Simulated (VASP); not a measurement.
# A VASP study of Ca3FeRhO6 (PBEsol + U): structure first, properties next, part 7 of 9

Wanted: the relaxed cell of Ca3FeRhO6 and its properties. The start is a cell from a database of measured crystal structures.

VASP 6.6.1; PBEsol, DFT+U (Fe d 3 eV, Rh d 3 eV), spin-polarised from a ferromagnetic start; plane waves and PAW (Ca_sv, Fe, Rh_pv, O).

Still holding for the runs below: The magnetic state follows from one typed start and may not be the lowest. Spin-orbit coupling is off here; it would split degenerate levels.

So far, gap on the k-mesh (eV): 1.33 in steps 2, 3, 4 and 6. The relaxed cell has a = 9.106, c = 10.707 Å (conventional setting).

## (7) Independent-particle dielectric function (PBEsol + U)

LOPTICS sums transitions from filled to empty bands. NBANDS is raised for it.

INCAR reads:

```
SYSTEM = Ca3FeRhO6
PREC = Accurate
ENCUT = 520
EDIFF = 1E-06
NELM = 100
ISMEAR = 0
SIGMA = 0.05
LREAL = Auto
ALGO = Fast
GGA = PS
NBANDS = 265
ISPIN = 2
MAGMOM = 0.006 0.006 0.006 0.006 0.006 0.006 4.072 4.072 0.079 0.079 0.111 0.111 0.111 0.111 0.111 0.111 0.111 0.111 0.111 0.111 0.111 0.111
LDAU = .TRUE.
LDAUTYPE = 2
LDAUL = -1 2 2 -1
LDAUU = 0 3 3 0
LDAUJ = 0 0 0 0
LDAUPRINT = 1
LASPH = .TRUE.
LMAXMIX = 4
LORBIT = 11
LWAVE = .FALSE.
LCHARG = .FALSE.
KPAR = 8
LOPTICS = .TRUE.
NEDOS = 1500
CSHIFT = 0.1
```

POSCAR reads:

```
Ca3FeRhO6
1.0
    4.5530437484      2.6287010338      3.5690670341
   -4.5530437484      2.6287010338      3.5690670341
    0.0000000000     -5.2574020675      3.5690670341
Ca Fe Rh O
6 2 2 12
Direct
    0.6187243910      0.8812756090      0.2500000000
    0.2500000000      0.6187243910      0.8812756090
    0.8812756090      0.2500000000      0.6187243910
    0.3812756090      0.1187243910      0.7500000000
    0.7500000000      0.3812756090      0.1187243910
    0.1187243910      0.7500000000      0.3812756090
    0.2500000000      0.2500000000      0.2500000000
    0.7500000000      0.7500000000      0.7500000000
    0.0000000000      0.0000000000      0.0000000000
    0.5000000000      0.5000000000      0.5000000000
    0.2992439191      0.9623634048      0.0994323076
    0.0994323076      0.2992439191      0.9623634048
    0.9623634048      0.0994323076      0.2992439191
    0.4005676924      0.5376365952      0.2007560809
    0.5376365952      0.2007560809      0.4005676924
    0.2007560809      0.4005676924      0.5376365952
    0.7007560809      0.0376365952      0.9005676924
    0.9005676924      0.7007560809      0.0376365952
    0.0376365952      0.9005676924      0.7007560809
    0.5994323076      0.4623634048      0.7992439191
    0.4623634048      0.7992439191      0.5994323076
    0.7992439191      0.5994323076      0.4623634048
```

KPOINTS reads:

```
Automatic mesh
0
Gamma
5 5 5
0 0 0
```

PAW data sets: Ca_sv, Fe, Rh_pv and O (PBE family, release 64).

Started as:

```bash
$ mpirun -np 8 vasp_std
```

Output:

```text
[... set-up lines as in an earlier step ...]
 entering main loop
       N       E                     dE             d eps       ncg     rms          rms(c)
DAV:   1     0.213915926111E+04    0.21392E+04   -0.66446E+04 20140   0.723E+02
DAV:   2     0.376714159540E+02   -0.21015E+04   -0.18643E+04 20156   0.265E+02
DAV:   3    -0.165702890885E+03   -0.20337E+03   -0.19208E+03 22498   0.884E+01
DAV:   4    -0.177235409415E+03   -0.11533E+02   -0.11163E+02 32520   0.151E+01
DAV:   5    -0.177537374007E+03   -0.30196E+00   -0.30157E+00 25128   0.282E+00    0.562E+01
RMM:   6    -0.155646063188E+03    0.21891E+02   -0.33433E+01 25879   0.101E+01    0.683E+01
RMM:   7    -0.150578431633E+03    0.50676E+01   -0.37866E+00 25517   0.353E+00    0.307E+01
RMM:   8    -0.149872389811E+03    0.70604E+00   -0.66463E-01 27523   0.152E+00    0.191E+01
RMM:   9    -0.150108035087E+03   -0.23565E+00   -0.57481E-01 28017   0.145E+00    0.143E+01
RMM:  10    -0.149800442255E+03    0.30759E+00   -0.16314E-01 28937   0.858E-01    0.480E+00
RMM:  11    -0.149690133942E+03    0.11031E+00   -0.51347E-02 29490   0.444E-01    0.134E+00
RMM:  12    -0.149680149459E+03    0.99845E-02   -0.12651E-02 30736   0.203E-01    0.322E-01
RMM:  13    -0.149681661828E+03   -0.15124E-02   -0.23812E-03 32161   0.850E-02    0.197E-01
RMM:  14    -0.149682045437E+03   -0.38361E-03   -0.46746E-04 33000   0.386E-02    0.149E-01
RMM:  15    -0.149682090224E+03   -0.44787E-04   -0.13418E-04 32957   0.208E-02    0.346E-02
WARNING in EDDRMM: call to ZHEGV failed, returncode =   8  4    186
WARNING in EDDRMM: call to ZHEGV failed, returncode =   8  4    194
RMM:  16    -0.149682098896E+03   -0.86718E-05   -0.27504E-05 34084   0.838E-03    0.146E-02
RMM:  17    -0.149682100931E+03   -0.20355E-05   -0.66727E-06 33276   0.400E-03    0.144E-02
WARNING in EDDRMM: call to ZHEGV failed, returncode =   6  3    192
RMM:  18    -0.149682100980E+03   -0.48738E-07   -0.17162E-06 29597   0.205E-03
   1 F= -.14968210E+03 E0= -.14968210E+03  d E =-.686649E-15  mag=     9.9999
 optical routines
 imaginary and real dielectric function
 recalculating local potential from charge density
 direction            1
 direction            2
 direction            3
```

Elapsed: 9.3 min, on 8 MPI ranks of Intel Xeon 6975P-C (Granite Rapids), shared host; peak memory 24 GiB.

OUTCAR, selected parts (step 7):

```text
   k-points           NKPTS =     19   k-points in BZ     NKDIM =     19   number of bands    NBANDS=    265

   NELECT =     178.0000    total number of electrons

atom =   7  type =  2  l = 2

 onsite density matrix

spin component  1

  0.9769  0.0000  0.0000 -0.0088  0.0000
  0.0000  1.0177  0.0000 -0.0000 -0.0088
  0.0000  0.0000  0.9788 -0.0000 -0.0000
 -0.0088 -0.0000 -0.0000  1.0177 -0.0000
  0.0000 -0.0088 -0.0000 -0.0000  0.9769

spin component  2

  0.1345 -0.0000 -0.0000 -0.0257  0.0000
 -0.0000  0.2717 -0.0000 -0.0000 -0.0257
 -0.0000 -0.0000  0.1208  0.0000 -0.0000
 -0.0257 -0.0000  0.0000  0.2717 -0.0000
  0.0000 -0.0257 -0.0000 -0.0000  0.1345

 occupancies and eigenvectors

  o =  0.1208  v =  0.0000  0.0000  0.0000  0.0000  0.0000  0.0000 -0.0000 -1.0000  0.0000 -0.0000      0.0000  0.0000  0.0000  0.0000  0.0000  0.0000  0.0000  0.0000  0.0000  0.0000
  o =  0.1298  v =  0.0000  0.0000  0.0000  0.0000  0.0000  0.0000 -0.1782  0.0000  0.0000 -0.9840      0.0000  0.0000  0.0000  0.0000  0.0000  0.0000  0.0000  0.0000  0.0000  0.0000
  o =  0.1298  v =  0.0000  0.0000  0.0000  0.0000  0.0000 -0.9840  0.0000 -0.0000 -0.1782  0.0000      0.0000  0.0000  0.0000  0.0000  0.0000  0.0000  0.0000  0.0000  0.0000  0.0000
  o =  0.2763  v =  0.0000  0.0000  0.0000  0.0000  0.0000  0.1782  0.0000 -0.0000 -0.9840  0.0000      0.0000  0.0000  0.0000  0.0000  0.0000  0.0000  0.0000  0.0000  0.0000  0.0000
  o =  0.2763  v =  0.0000  0.0000  0.0000  0.0000  0.0000  0.0000 -0.9840  0.0000  0.0000  0.1782      0.0000  0.0000  0.0000  0.0000  0.0000  0.0000  0.0000  0.0000  0.0000  0.0000
  o =  0.9751  v =  0.0000  0.2021  0.0000  0.0000  0.9794  0.0000  0.0000  0.0000  0.0000  0.0000      0.0000  0.0000  0.0000  0.0000  0.0000  0.0000  0.0000  0.0000  0.0000  0.0000
  o =  0.9751  v = -0.9794  0.0000  0.0000 -0.2021  0.0000  0.0000  0.0000  0.0000  0.0000  0.0000      0.0000  0.0000  0.0000  0.0000  0.0000  0.0000  0.0000  0.0000  0.0000  0.0000
  o =  0.9788  v =  0.0000  0.0000 -1.0000  0.0000  0.0000  0.0000  0.0000  0.0000  0.0000  0.0000      0.0000  0.0000  0.0000  0.0000  0.0000  0.0000  0.0000  0.0000  0.0000  0.0000
  o =  1.0195  v = -0.2021  0.0000 -0.0000  0.9794 -0.0000  0.0000  0.0000  0.0000  0.0000  0.0000      0.0000  0.0000  0.0000  0.0000  0.0000  0.0000  0.0000  0.0000  0.0000  0.0000
  o =  1.0195  v =  0.0000  0.9794  0.0000  0.0000 -0.2021  0.0000  0.0000  0.0000  0.0000  0.0000      0.0000  0.0000  0.0000  0.0000  0.0000  0.0000  0.0000  0.0000  0.0000  0.0000

atom =   8  type =  2  l = 2

 onsite density matrix

spin component  1

spin component  2

  0.1345  0.0000  0.0000 -0.0257 -0.0000
  0.0000  0.2717 -0.0000 -0.0000 -0.0257
  0.0000 -0.0000  0.1208  0.0000 -0.0000
 -0.0257 -0.0000  0.0000  0.2717 -0.0000
 -0.0000 -0.0257 -0.0000 -0.0000  0.1345

 occupancies and eigenvectors

  o =  0.1208  v =  0.0000  0.0000  0.0000  0.0000  0.0000  0.0000 -0.0000 -1.0000  0.0000 -0.0000      0.0000  0.0000  0.0000  0.0000  0.0000  0.0000  0.0000  0.0000  0.0000  0.0000
  o =  0.1298  v =  0.0000  0.0000  0.0000  0.0000  0.0000 -0.0000  0.1782 -0.0000 -0.0000  0.9840      0.0000  0.0000  0.0000  0.0000  0.0000  0.0000  0.0000  0.0000  0.0000  0.0000
  o =  0.1298  v =  0.0000  0.0000  0.0000  0.0000  0.0000 -0.9840 -0.0000  0.0000 -0.1782 -0.0000      0.0000  0.0000  0.0000  0.0000  0.0000  0.0000  0.0000  0.0000  0.0000  0.0000
  o =  0.2763  v =  0.0000  0.0000  0.0000  0.0000  0.0000 -0.1782 -0.0001  0.0000  0.9840  0.0000      0.0000  0.0000  0.0000  0.0000  0.0000  0.0000  0.0000  0.0000  0.0000  0.0000
  o =  0.2763  v =  0.0000  0.0000  0.0000  0.0000  0.0000  0.0000 -0.9840  0.0000 -0.0001  0.1782      0.0000  0.0000  0.0000  0.0000  0.0000  0.0000  0.0000  0.0000  0.0000  0.0000
  o =  0.9751  v =  0.0000 -0.2021 -0.0000 -0.0000 -0.9794  0.0000  0.0000  0.0000  0.0000  0.0000      0.0000  0.0000  0.0000  0.0000  0.0000  0.0000  0.0000  0.0000  0.0000  0.0000
[...]
93       4.5736      1.00000
     94       4.5736      1.00000
     95       7.7114      0.00000
     96       7.7114      0.00000
     97       7.8124      0.00000
     98       7.8124      0.00000
     99       8.2585      0.00000
    ...

 k-point     2 :       0.2000   -0.0000   -0.0000
  band No.  band energies     occupation
    ...
     90       3.8183      1.00000
     91       3.8984      1.00000
     92       4.3288      1.00000
     93       4.5330      1.00000
     94       4.5337      1.00000
     95       7.7261      0.00000
     96       7.7357      0.00000
     97       7.8176      0.00000
     98       7.8419      0.00000
     99       8.5657      0.00000
    ...

  Total       -0.0398789     -0.0398789     -0.1117968     -0.0000000     -0.0000000      0.0000000
  in kB       -0.2492900     -0.2492900     -0.6988613     -0.0000000     -0.0000000      0.0000000
  external PRESSURE =      -0.3991471 kB  Pullay stress =       0.0000000 kB

 POSITION                                       TOTAL-FORCE (eV/Angst)
 -----------------------------------------------------------------------------------
     -1.19541      2.62870      6.24587        -0.002445      0.000000     -0.000000
     -1.67882     -2.34960      6.24587         0.001222     -0.002117      0.000000
      2.87423     -0.27910      6.24587         0.001222      0.002117      0.000000
      1.19541     -2.62870      4.46133         0.002445      0.000000      0.000000
      1.67882      2.34960      4.46133        -0.001222      0.002117      0.000000
     -2.87423      0.27910      4.46133        -0.001222     -0.002117      0.000000
      0.00000      0.00000      2.67680        -0.000000      0.000000      0.000000
      0.00000      0.00000      8.03040        -0.000000      0.000000      0.000000
      0.00000      0.00000      0.00000        -0.000000      0.000000      0.000000
      0.00000      0.00000      5.35360        -0.000000      0.000000     -0.000000
     -3.01921      2.79363      4.85764         0.003203     -0.005839     -0.000862
     -0.90975     -4.01153      4.85764         0.003455      0.005694     -0.000862
      3.92896      1.21790      4.85764        -0.006658      0.000145     -0.000862
     -0.62408      1.41080      4.06503        -0.006658     -0.000145      0.000862
      1.53383     -0.16493      4.06503         0.003203      0.005839      0.000862
     -0.90975     -1.24587      4.06503         0.003455     -0.005694      0.000862
      3.01921     -2.79363      5.84956        -0.003203      0.005839      0.000862
      0.90975      4.01153      5.84956        -0.003455     -0.005694      0.000862
     -3.92896     -1.21790      5.84956         0.006658     -0.000145      0.000862
      0.62408     -1.41080      6.64218         0.006658      0.000145     -0.000862
     -1.53383      0.16493      6.64218        -0.003203     -0.005839     -0.000862
      0.90975      1.24587      6.64218        -0.003455      0.005694     -0.000862
 -----------------------------------------------------------------------------------
    total drift:                                0.000000     -0.000000      0.000000

  FREE ENERGIE OF THE ION-ELECTRON SYSTEM (eV)
  ---------------------------------------------------
  free  energy   TOTEN  =      -149.6821009799 eV

  energy  without entropy=     -149.6821009799  energy(sigma->0) =     -149.68210098

 plasma frequency squared (from intraband transitions) (eV^2)
  --------------------------------------------------------------------------------------
       0.000       0.000       0.000
       0.000       0.000       0.000
       0.000       0.000       0.000

 magnetization (x)
# of ion       s       p       d       tot
------------------------------------------
    1        0.001   0.001   0.003   0.005
    2        0.001   0.001   0.003   0.005
    3        0.001   0.001   0.003   0.005
    4        0.001   0.001   0.003   0.005
    5        0.001   0.001   0.003   0.005
    6        0.001   0.001   0.003   0.005
    7        0.015   0.025   4.032   4.072
    8        0.015   0.025   4.032   4.072
    9       -0.001  -0.002   0.083   0.079
   10       -0.001  -0.002   0.083   0.079
   11        0.005   0.105   0.000   0.111
   12        0.005   0.105   0.000   0.111
   13        0.005   0.105   0.000   0.111
   14        0.005   0.105   0.000   0.111
   15        0.005   0.105   0.000   0.111
   16        0.005   0.105   0.000   0.111
   17        0.005   0.105   0.000   0.111
   18        0.005   0.105   0.000   0.111
   19        0.005   0.105   0.000   0.111
   20        0.005   0.105   0.000   0.111
   21        0.005   0.105   0.000   0.111
   22        0.005   0.105   0.000   0.111
--------------------------------------------------
tot          0.094   1.320   8.249   9.662

[... 12 parts as in an earlier step ...]

[... 13 further parts left out ...]
[key lines of the parts left out:]
E-fermi :   4.9559
```

These are independent-particle spectra without excitons or local fields, and fine structure depends on the mesh and on CSHIFT.

This step gave:

| Property | Result |
| --- | --- |
| SCF cycles | 18 |
| bands | 265 |
| Fermi energy | 4.956 eV |
| pressure | -0.03991 GPa |
| moment of the cell, from the last line of the log | 10.000 μB |

The imaginary dielectric function has structure finer than the step of the table below, so its rows give means over 0.5 eV, whole bins alone (the curve runs from 0 to 25.0 eV). Peaks (eV: height): xx 6.42: 5.80, 7.49: 5.80; zz 1.94: 5.32, 6.29: 7.70.

The imaginary dielectric function by photon energy; means over each step:

| photon energy (eV) | xx | zz |
| --- | --- | --- |
| 0.5 | 0.0143 | 0.0693 |
| 1.0 | 0.0338 | 0.268 |
| 1.5 | 0.0880 | 2.11 |
| 2.0 | 0.403 | 4.45 |
| 2.5 | 0.896 | 2.10 |
| 3.0 | 1.04 | 2.53 |
| 3.5 | 1.44 | 2.90 |
| 4.0 | 2.32 | 3.89 |
| 4.5 | 2.86 | 4.66 |
| 5.0 | 4.56 | 7.07 |
| 5.5 | 5.49 | 6.74 |
| 6.0 | 5.35 | 7.37 |
| 6.5 | 5.52 | 7.21 |
| 7.0 | 5.06 | 5.02 |
| 7.5 | 5.48 | 4.09 |
| 8.0 | 4.83 | 3.51 |
| 8.5 | 4.68 | 3.23 |
| 9.0 | 4.02 | 2.85 |
| 9.5 | 3.22 | 2.36 |
| 10.0 | 2.52 | 2.05 |
| 10.5 | 2.15 | 2.00 |
| 11.0 | 2.03 | 1.84 |
| 11.5 | 1.85 | 1.62 |
| 12.0 | 1.54 | 1.31 |
| 12.5 | 1.34 | 1.27 |
| 13.0 | 1.13 | 1.27 |
| 13.5 | 1.05 | 1.17 |
| 14.0 | 1.05 | 1.13 |
| 14.5 | 1.18 | 1.15 |
| 15.0 | 1.46 | 1.47 |
| 15.5 | 1.58 | 1.66 |
| 16.0 | 1.66 | 1.63 |
| 16.5 | 1.61 | 1.78 |
| 17.0 | 1.56 | 1.69 |
| 17.5 | 1.63 | 1.53 |
| 18.0 | 1.60 | 1.35 |
| 18.5 | 1.49 | 1.43 |
| 19.0 | 1.36 | 1.35 |
| 19.5 | 1.30 | 1.29 |
| 20.0 | 1.34 | 1.30 |
| 20.5 | 1.32 | 1.37 |
| 21.0 | 1.24 | 1.28 |
| 21.5 | 1.12 | 1.24 |
| 22.0 | 1.04 | 1.14 |
| 22.5 | 1.05 | 0.985 |
| 23.0 | 1.09 | 0.989 |
| 23.5 | 1.00 | 1.05 |
| 24.0 | 0.922 | 1.16 |
| 24.5 | 1.10 | 1.69 |

Real dielectric function against photon energy:

| photon energy (eV) | xx | zz |
| --- | --- | --- |
| 0 | 5.27 | 7.31 |
| 1 | 5.41 | 8.09 |
| 2 | 6.08 | 6.18 |
| 3 | 6.16 | 6.36 |
| 4 | 6.71 | 6.47 |
| 5 | 6.57 | 5.58 |
| 6 | 4.08 | 3.22 |
| 7 | 2.81 | -0.153 |
| 8 | 1.28 | 0.252 |
| 9 | -0.0712 | -0.0212 |
| 10 | -0.0611 | 0.322 |
| 11 | 0.415 | 0.356 |
| 12 | 0.357 | 0.632 |
| 13 | 0.650 | 0.888 |
| 14 | 1.18 | 1.18 |
| 15 | 1.44 | 1.52 |
| 16 | 1.19 | 1.24 |
| 17 | 1.08 | 0.930 |
| 18 | 0.912 | 0.869 |
| 19 | 0.781 | 0.862 |
| 20 | 0.881 | 0.949 |
| 21 | 0.744 | 0.850 |
| 22 | 0.891 | 0.842 |
| 23 | 0.959 | 1.08 |
| 24 | 1.20 | 1.49 |

(Continued in part 8 of 9.)

[Lines on the potential files, build, host, timing and source positions are cut from VASP's logs without a mark.]

[Logs are printed without paths, hosts, clocks, repeated set-up lines and the standing remarks that a program may print on its own settings, such as how far it seeks lower states.]

[Hosts, paths, dates, database ids (printed as entryN), source tags and the programs' standing remarks are cut or masked in the printed files.]

[A measured line is paired with the nearest computed mode of its activity, which favours agreement.]

[In band tables of VASP the shares of atoms and orbitals are scaled to a sum of 1 inside the atoms' spheres.]
